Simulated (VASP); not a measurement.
Output of a VASP run:

**OUTCAR**
```
 ion  position               nearest neighbor table
   1  0.333  0.667  0.263-   3 2.72   3 2.72   3 2.72   2 3.41   2 3.41   2 3.41   2 3.61   2 3.61
                             2 3.61
   2  0.667  0.333  0.737-   3 2.72   3 2.72   3 2.72   1 3.41   1 3.41   1 3.41   1 3.61   1 3.61
                             1 3.61
   3  0.000  0.000  0.000-   1 2.72   2 2.72   2 2.72   1 2.72   2 2.72   1 2.72
  LATTYP: Found a hexagonal cell.
 ALAT       =     4.0734737501
 C/A-ratio  =     1.2780255495
 Subroutine PRICEL returns:
 Original cell was already a primitive cell.
 Subroutine GETGRP returns: Found 12 space group operations
The static configuration has the point symmetry D_3d.
The dynamic configuration has the point symmetry D_3d.
 Subroutine INISYM returns: Found 12 space group operations
 Subroutine IBZKPT returns following result:
 Found     50 irreducible k-points:

 Following reciprocal coordinates:
            Coordinates               Weight
  0.000000  0.000000  0.000000      1.000000
  0.125000  0.000000  0.000000      6.000000
  0.250000  0.000000  0.000000      6.000000
  0.375000 -0.000000  0.000000      6.000000
  0.500000  0.000000  0.000000      3.000000
  0.125000  0.125000  0.000000      6.000000
  0.250000  0.125000  0.000000     12.000000
  0.375000  0.125000  0.000000     12.000000
  0.250000  0.250000  0.000000      6.000000
  0.375000  0.250000  0.000000      6.000000
  0.000000  0.000000  0.166667      2.000000
  0.125000  0.000000  0.166667      6.000000
  0.000000  0.125000  0.166667      6.000000
  0.250000  0.000000  0.166667      6.000000
  0.000000  0.250000  0.166667      6.000000
  0.375000 -0.000000  0.166667      6.000000
 -0.000000  0.375000  0.166667      6.000000
  0.500000  0.000000  0.166667      6.000000
  0.125000  0.125000  0.166667     12.000000
  0.250000  0.125000  0.166667     12.000000
 -0.125000  0.375000  0.166667     12.000000
  0.375000  0.125000  0.166667     12.000000
 -0.125000  0.500000  0.166667     12.000000
  0.250000  0.250000  0.166667     12.000000
  0.375000  0.250000  0.166667     12.000000
  0.000000  0.000000  0.333333      2.000000
  0.125000  0.000000  0.333333      6.000000
  0.000000  0.125000  0.333333      6.000000
  0.250000  0.000000  0.333333      6.000000
  0.000000  0.250000  0.333333      6.000000
  0.375000 -0.000000  0.333333      6.000000
 -0.000000  0.375000  0.333333      6.000000
  0.500000  0.000000  0.333333      6.000000
  0.125000  0.125000  0.333333     12.000000
  0.250000  0.125000  0.333333     12.000000
 -0.125000  0.375000  0.333333     12.000000
  0.375000  0.125000  0.333333     12.000000
 -0.125000  0.500000  0.333333     12.000000
  0.250000  0.250000  0.333333     12.000000
  0.375000  0.250000  0.333333     12.000000
   k-points           NKPTS =     50   k-points in BZ     NKDIM =     50   number of bands    NBANDS=     15
   number of dos      NEDOS =    301   number of ions     NIONS =      3
   total plane-waves  NPLWV =  36000
   dimension x,y,z NGX =    30 NGY =   30 NGZ =   40
   dimension x,y,z NGXF=    60 NGYF=   60 NGZF=   80
   ions per type =               2   1
   PREC   = accura    normal or accurate (medium, high low for compatibility)
   ISTART =      0    job   : 0-new  1-cont  2-samecut
   ICHARG =      2    charge: 1-file 2-atom 10-const
   ISPIN  =      1    spin polarized calculation?
   LNONCOLLINEAR =      F non collinear calculations
   LSORBIT =      F    spin-orbit coupling
   INIWAV =      1    electr: 0-lowe 1-rand  2-diag
   ENCUT  =  520.0 eV  38.22 Ry    6.18 a.u.   7.57  7.57  9.68*2*pi/ulx,y,z
   NELM   =    100;   NELMIN=  2; NELMDL= -5     # of ELM steps
   EDIFF  = 0.1E-05   stopping-criterion for ELM
   LREAL  =      F    real-space projection
   NLSPLINE    = F    spline interpolate recip. space projectors
   LMAXMIX     =    6 max onsite mixed and CHGCAR
   VOSKOWN=      0    Vosko Wilk Nusair interpolation
...
```

File OSZICAR:
```
       N       E                     dE             d eps       ncg     rms          rms(c)
DAV:   1     0.116236632417E+03    0.11624E+03   -0.93567E+03  1500   0.124E+03
DAV:   2    -0.319760366441E+01   -0.11943E+03   -0.11676E+03  1885   0.220E+02
DAV:   3    -0.793162581066E+01   -0.47340E+01   -0.46690E+01  1843   0.455E+01
DAV:   4    -0.799526647315E+01   -0.63641E-01   -0.63631E-01  2047   0.577E+00
DAV:   5    -0.799600822712E+01   -0.74175E-03   -0.74175E-03  1878   0.521E-01    0.127E+01
DAV:   6    -0.775337492834E+01    0.24263E+00   -0.25369E+00  1542   0.145E+01    0.852E+00
DAV:   7    -0.764191264045E+01    0.11146E+00   -0.61967E-01  1528   0.800E+00    0.372E+00
DAV:   8    -0.762089557756E+01    0.21017E-01   -0.67586E-02  1626   0.221E+00    0.101E+00
DAV:   9    -0.761891245712E+01    0.19831E-02   -0.93145E-03  1689   0.906E-01    0.449E-01
DAV:  10    -0.761903301616E+01   -0.12056E-03   -0.13680E-03  1696   0.262E-01    0.780E-02
DAV:  11    -0.761901010879E+01    0.22907E-04   -0.19013E-04  1794   0.118E-01    0.533E-02
DAV:  12    -0.761901197517E+01   -0.18664E-05   -0.12064E-05  1696   0.246E-02    0.351E-02
DAV:  13    -0.761901115679E+01    0.81837E-06   -0.44047E-06  1626   0.155E-02
   1 F= -.76190112E+01 E0= -.76192477E+01  d E =-.761901E+01
```

**OUTCAR**
```
------------------------ aborting loop because EDIFF is reached ----------------------------------------
  FORCE on cell =-STRESS in cart. coord.  units (eV):
  Direction    XX          YY          ZZ          XY          YZ          ZX
  --------------------------------------------------------------------------------------
  Total        0.0034472      0.0034472      0.0009621      0.0000000      0.0000000      0.0000000
  in kB        0.0738256      0.0738255      0.0206042      0.0000000      0.0000000      0.0000000
  external PRESSURE =       0.0560851 kB  Pullay stress =       0.0000000 kB
  volume of cell :       74.81
      direct lattice vectors                 reciprocal lattice vectors
     2.036737044 -3.527731652  0.000000000     0.245490699 -0.141734137  0.000000000
     2.036737044  3.527731652  0.000000000     0.245490699  0.141734137  0.000000000
     0.000000000  0.000000000  5.206003528     0.000000000  0.000000000  0.192085924
  FREE ENERGIE OF THE ION-ELECTRON SYSTEM (eV)
  ---------------------------------------------------
  free  energy   TOTEN  =        -7.6190111568 eV

  energy  without entropy=       -7.6197207166  energy(sigma->0) =       -7.61924768

 reached required accuracy - stopping structural energy minimisation
```
(Selected blocks of OUTCAR.)

**POSCAR**
```
PtTe2
1
    2.0367370436    -3.5277316519    -0.0000000000
    2.0367370436     3.5277316519    -0.0000000000
   -0.0000000000     0.0000000000     5.2060035278
Te Pt
2 1
Direct
  0.3333330000   0.6666670000   0.2625390990
  0.6666670000   0.3333330000   0.7374609010
  0.0000000000   0.0000000000   0.0000000000
```

Question: Write an INCAR and KPOINTS that could have produced this output.

Answer: Several could match; the one computed here: the input of the run itself, optB86b-vdW, plane waves, VASP's PBE PAW potentials (set 64).

File KPOINTS:
```
Automatic
0
G
8 8 6
```

### INCAR
```
AGGAC = 0.0
ALGO = Normal
EDIFF = 1E-6
EDIFFG = -0.02
ENCUT = 520
GGA = MK
IBRION = 2
ISIF = 3
ISMEAR = 1
LASPH = T
LCHARG = F
LMAXMIX = 6
LREAL = F
LUSE_VDW = T
LWAVE = F
NELM = 100
NSW = 60
PARAM1 = 0.1234
PARAM2 = 1.0
PREC = Accurate
SIGMA = 0.1
SYSTEM = PtTe2
```

POTCAR, in this order: Te Pt (PBE.64 set). Program: vasp_std.

The compound is PtTe2 in the 1T layered structure. It was relaxed first. The start is the result of an earlier pass.
